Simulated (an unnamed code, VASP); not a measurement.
## Two plane-wave programs on Hf3WS2 (an interface model)

```xyz
6
Lattice="3.1305 0.0000 0.0000 -1.5653 2.7111 0.0000 0.0000 0.0000 25.0153" Properties=species:S:1:pos:R:3 pbc="T T T"
Hf    1.5653    0.9037    7.0000
Hf    0.0000    1.8074    9.3894
Hf    1.5653    0.9037   11.9157
S     1.5653    0.9037   14.5291
S     1.5653    0.9037   17.7055
W    -1.5653    2.7111   16.1397
```

Alike in both runs: functional PBEsol; dispersion D4; k mesh 12 × 12 × 1; occupations methfessel-paxton of order 1, width 0.1 eV; no spin polarisation.

The unnamed code relaxed the structure, and its values are those at the end. VASP's run is a single point on that final structure, the one shown.

|  | VASP | unnamed code |
| --- | --- | --- |
| version | VASP 6.6.1 | unnamed code |
| potentials or method | VASP PAW PBE potentials, release 64 (Hf_pv, S, W_sv) | scalar-relativistic, plane waves, PAW |
| plane-wave cutoff (eV) | 520 | 420 |
| valence electrons in the cell | 56 | 104 |

|  | VASP | unnamed code | unnamed code less VASP |
| --- | --- | --- | --- |
| gap on the k mesh at the Fermi level (eV) | none | none | - |
| rms of the force components (eV/Å) | 0.016 | 0.002 | -0.0138 |

A gap of «none» marks a metal or a gap that the smearing closes. The two sets of potentials don't hold the same shells in valence. The unnamed code warned: «vacuum_density_over_bound».

Caveats: the PAW data sets were made with another functional, which shifts forces and pressure a little (VASP). Spin-orbit coupling is left out, which matters for the levels of Hf, W.

Time and hardware:

- unnamed code: 40 s of wall time on 2 threads of an Intel Xeon Platinum 8488C (Sapphire Rapids), started by `dft run input.yaml --threads 2 --pin off --max-ram 5120MiB --backend cpu --events-out ev --progress --plain --runs-dir out`.

Each time is that of a single run on a shared host, so it is rough. The unnamed code's time covers its whole relaxation, of 3 steps. The unnamed code was a development build.
